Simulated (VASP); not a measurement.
Input:

```
Dy
1.0
    1.76252    -3.05277     0.00000
    1.76252     3.05277     0.00000
    0.00000     0.00000     5.42967
Dy
2
Direct
  0.33333   0.66667   0.25000
  0.66667   0.33333   0.75000
```

Method: TPSS meta-GGA, VASP's PBE PAW potentials (set 64) (plane waves; VASP). Settings: 520 eV cut-off, 12×12×7 Γ-centred mesh, first-order Methfessel-Paxton smearing of 0.10 eV, potentials Dy_3.

The 4f electrons are frozen in the core of the lanthanide potential, so 4f levels and their magnetism are missing.

**Question.** The ions and cell shape at fixed volume are relaxed. Give the cell that the relaxation ends in.

**Answer.** 
```
Dy
1.0
    1.75056    -3.03205     0.00000
    1.75056     3.03205     0.00000
    0.00000     0.00000     5.50412
Dy
2
Direct
  0.33333   0.66667   0.25000
  0.66667   0.33333   0.75000
```
Space group P6_3/mmc (194), at a tolerance of 0.03 Å.

The relaxation took 6 ionic steps. Electronic self-consistency hit its limit of 100 iterations during the run, so the small energy differences between the steps aren't reliable.

| step | E(σ→0) (eV) | max force (eV/Å) | pressure (GPa) | volume (Å³) |
|---|---|---|---|---|
| 1 | -16.4458 | 0.000 | 2.96 | 58.43 |
| 2 | -16.4552 | 0.000 | 2.71 | 58.43 |
| 3 | -16.4552 | 0.000 | 2.71 | 58.43 |
| 4 | -16.4554 | 0.000 | 2.71 | 58.43 |
| 5 | -16.4555 | 0.000 | 2.70 | 58.43 |
| 6 | -16.4555 | 0.000 | 2.70 | 58.43 |

The crystal is elemental Dy in the hcp structure. This cell is one point of a volume scan, at 0.94 of the reference volume. Symmetry was kept, so distortions that lower it aren't found.
